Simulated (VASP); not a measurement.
VASP runs on Se (space group P3_121) share one base input (PBE GGA, plane waves, VASP's PBE PAW potentials (set 64)) and change the settings named in each case.

INCAR:
```
! general
SYSTEM  = Se
PREC    = Accurate
ENCUT   = 300
LREAL   = F
LASPH   = T

! electronic loop
EDIFF   = 1E-6
NELM    = 100
ALGO    = Normal
LMAXMIX = 4

! smearing
ISMEAR  = -1
SIGMA   = 0.02

! functional
GGA     = PE

! ions
ISIF    = 2

! output
LWAVE   = F
LCHARG  = F
```

**POSCAR**
```
Se
1
    4.4881520000     0.0000000000     0.0000000000
   -2.2440760000     3.8868540000     0.0000000000
    0.0000000000     0.0000000000     4.9603780000
Se
3
Direct
  0.2178900000   0.0000000000   0.3333330000
  0.0000000000   0.2178900000   0.6666670000
  0.7821100000   0.7821100000   0.0000000000
```

### KPOINTS
```
Automatic mesh
0
Gamma
5 5 4
0 0 0
```

POTCAR, in this order: Se (PBE.64 set). Program: vasp_std.

```json
[
 {"change": "base run", "E(σ→0) (eV/atom)": "-3.4942", "pressure (GPa)": "2.18", "largest force (eV/Å)": "0.451"},
 {"change": "GGA = PS", "E(σ→0) (eV/atom)": "-3.8127", "pressure (GPa)": "-0.12", "largest force (eV/Å)": "0.326"},
 {"change": "GGA_COMPAT = .FALSE., LNONCOLLINEAR = .TRUE., LSORBIT = .TRUE., MAGMOM = 0.0 0.0 0.0 0.0 0.0 0.0 0.0 0.0 0.0, program vasp_ncl", "E(σ→0) (eV/atom)": "-3.5165", "pressure (GPa)": "[?]", "largest force (eV/Å)": "[?]"},
 {"change": "KPOINTS 2×2×2 Γ-centred mesh", "E(σ→0) (eV/atom)": "-3.4542", "pressure (GPa)": "2.26", "largest force (eV/Å)": "0.536"}
]
```

Q: Some entries are withheld; supply them.

A: 
- GGA_COMPAT = .FALSE., LNONCOLLINEAR = .TRUE., LSORBIT = .TRUE., MAGMOM = 0.0 0.0 0.0 0.0 0.0 0.0 0.0 0.0 0.0, program vasp_ncl, pressure (GPa): 2.25
- GGA_COMPAT = .FALSE., LNONCOLLINEAR = .TRUE., LSORBIT = .TRUE., MAGMOM = 0.0 0.0 0.0 0.0 0.0 0.0 0.0 0.0 0.0, program vasp_ncl, largest force (eV/Å): 0.466

Energies of different potentials or functionals have different zeros.

Left out are runs that ran out of time, are held back, or changed the cell or the kind of run, fixed moments of cells without a moment, rows past the twelfth, gaps on odd meshes, pressures of charged cells and columns that move by less than the noise.

The structure comes from a computed database's Se entry; how it stands against other phases isn't given here. The cell was not relaxed at this level, forces remain on its atoms, its lattice was scaled by up to 2.5 %.
